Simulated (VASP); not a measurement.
Consider the following.

```
CELL_PARAMETERS angstrom
      1.81632    -3.14595     0.00000
      1.81632     3.14595     0.00000
      0.00000     0.00000     3.86620
ATOMIC_POSITIONS crystal
  Li 0.33333 0.66667 0.00000
  Li 0.66667 0.33333 0.00000
  Li 0.00000 0.00000 0.50000
  N  0.00000 0.00000 0.00000
```

Calculation: PBE GGA, VASP's PBE PAW potentials (set 64) (plane waves; VASP 6.6.1). Settings: 600 eV cut-off, 6×6×6 Γ-centred mesh, Gaussian smearing of 0.050 eV, potentials Li_sv N.

Each row applies one change to this cell, which was relaxed at other settings and keeps the small stress of the first row; at a fixed cut-off the stress holds a Pulay part, so it need not integrate to ΔE exactly. Stress is in GPa, positive when the cell is compressed; gaps are those on the k-mesh, and 0.00 means metallic.

```csv
change,ΔE (meV/atom),σxx,σyy,σzz,"largest shear component, with its sign (GPa)",largest force (eV/Å),gap (eV)
none,0.0,-0.09,-0.09,-0.07,0.00,0.000,1.07
atom 3 (Li) moved by 0.075 Å along z,6.2,-0.09,-0.09,0.60,0.00,0.669,1.07
isotropic strain of -1.5 %,[?],[?],[?],[?],[?],[?],[?]
biaxial strain of -4.0 % in the xy plane,21.1,7.74,7.74,0.54,0.00,0.000,1.07
isotropic strain of -2.0 %,[?],[?],[?],[?],[?],[?],[?]
isotropic strain of -1.0 %,2.3,1.65,1.65,1.64,0.00,0.000,1.15
uniaxial strain of +1.0 % along y with the ions relaxed,0.2,-0.42,-1.27,-0.13,0.00,0.000,1.05
atom 4 (N) moved by 0.200 Å along z,56.8,-0.11,-0.11,4.09,0.00,2.394,1.05
shear strain γ_xy = -3.0 % with the ions relaxed,1.5,0.09,-0.04,-0.07,1.40,0.005,1.05
```

**Question.** Some entries are withheld; supply them.

**Answer.** 
- isotropic strain of -2.0 %, ΔE (meV/atom): 8.3
- isotropic strain of -2.0 %, σxx: 3.63
- isotropic strain of -2.0 %, σyy: 3.63
- isotropic strain of -2.0 %, σzz: 3.57
- isotropic strain of -2.0 %, largest shear component, with its sign (GPa): 0.00
- isotropic strain of -2.0 %, largest force (eV/Å): 0.000
- isotropic strain of -2.0 %, gap (eV): 1.14
- isotropic strain of -1.5 %, ΔE (meV/atom): 4.9
- isotropic strain of -1.5 %, σxx: 2.61
- isotropic strain of -1.5 %, σyy: 2.61
- isotropic strain of -1.5 %, σzz: 2.58
- isotropic strain of -1.5 %, largest shear component, with its sign (GPa): 0.00
- isotropic strain of -1.5 %, largest force (eV/Å): 0.000
- isotropic strain of -1.5 %, gap (eV): 1.14

Failed runs are left out, and for metals the shear rows, which the mesh's noise covers.

The compound is Li3N in the alpha structure.
